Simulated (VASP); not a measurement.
VASP runs on NiSi₂ (fluorite) share one base input (PBE GGA, plane waves, VASP's PBE PAW potentials (set 64)) and change the settings named in each case.

**INCAR**
```
ISMEAR=1   # Methfessel-Paxton
NELM=100
ISIF=2   # forces and stress, cell fixed
EDIFF=1E-6
ENCUT=400
GGA=PE   # PBE
LCHARG=.FALSE.
LASPH=.TRUE.   # aspherical one-centre terms
LMAXMIX=4   # l cut-off of mixed one-centre charges
PREC=Accurate
LWAVE=.FALSE.
ALGO=Normal   # blocked Davidson
LREAL=.FALSE.   # projection in real space or not
SYSTEM=NiSi2
SIGMA=0.1   # width (eV)
```

### KPOINTS
```
Regular mesh
0
G
9 9 9
```

### POSCAR
```
NiSi2
1.0
  0.0000000000   2.7730300000   2.7697730000
  2.7641380000   0.0000000000   2.7697730000
  2.7641380000   2.7730300000   0.0000000000
Si Ni
2 1
Cart
  1.3820690000   1.3865150000   1.3848865000
  4.1462070000   4.1595450000   4.1546595000
  0.0401850382   0.0000000000  -0.0000000000
```

POTCAR, in this order: Si Ni (PBE.64 set). Program: vasp_std.

```json
[
 {"change": "base run", "E(σ→0) (eV/atom)": "-5.7767", "pressure (GPa)": "-6.35", "largest force (eV/Å)": "0.306", "−TS (eV)": "0.0007", "plane waves": "785"},
 {"change": "ENCUT = 175", "E(σ→0) (eV/atom)": "-5.2377", "pressure (GPa)": "-81.80", "largest force (eV/Å)": "0.312", "−TS (eV)": "0.0006", "plane waves": "229"},
 {"change": "ENCUT = 225", "E(σ→0) (eV/atom)": "-5.7079", "pressure (GPa)": "-17.40", "largest force (eV/Å)": "0.279", "−TS (eV)": "0.0007", "plane waves": "332"},
 {"change": "ENCUT = 425", "E(σ→0) (eV/atom)": "-5.7763", "pressure (GPa)": "-6.30", "largest force (eV/Å)": "0.306", "−TS (eV)": "0.0007", "plane waves": "869"},
 {"change": "ENCUT = 475", "E(σ→0) (eV/atom)": "-5.7761", "pressure (GPa)": "-6.22", "largest force (eV/Å)": "0.305", "−TS (eV)": "0.0007", "plane waves": "1018"},
 {"change": "ENCUT = 525", "E(σ→0) (eV/atom)": "-5.7761", "pressure (GPa)": "-6.21", "largest force (eV/Å)": "0.305", "−TS (eV)": "0.0007", "plane waves": "1187"},
 {"change": "ENCUT = 700", "E(σ→0) (eV/atom)": "-5.7760", "pressure (GPa)": "-6.21", "largest force (eV/Å)": "0.305", "−TS (eV)": "0.0007", "plane waves": "1809"},
 {"change": "ENCUT = 775", "E(σ→0) (eV/atom)": "-5.7760", "pressure (GPa)": "-6.20", "largest force (eV/Å)": "0.305", "−TS (eV)": "0.0007", "plane waves": "2100"}
]
```

Left out are runs that ran out of time, are held back, or changed the cell or the kind of run, fixed moments of cells without a moment, rows past the twelfth, gaps on odd meshes, pressures of charged cells and columns that move by less than the noise.

The compound is NiSi2 in the fluorite structure. The cell was not relaxed at this level, it is distorted from the ideal structure. The run is not spin-polarised, so no magnetic state was tried.
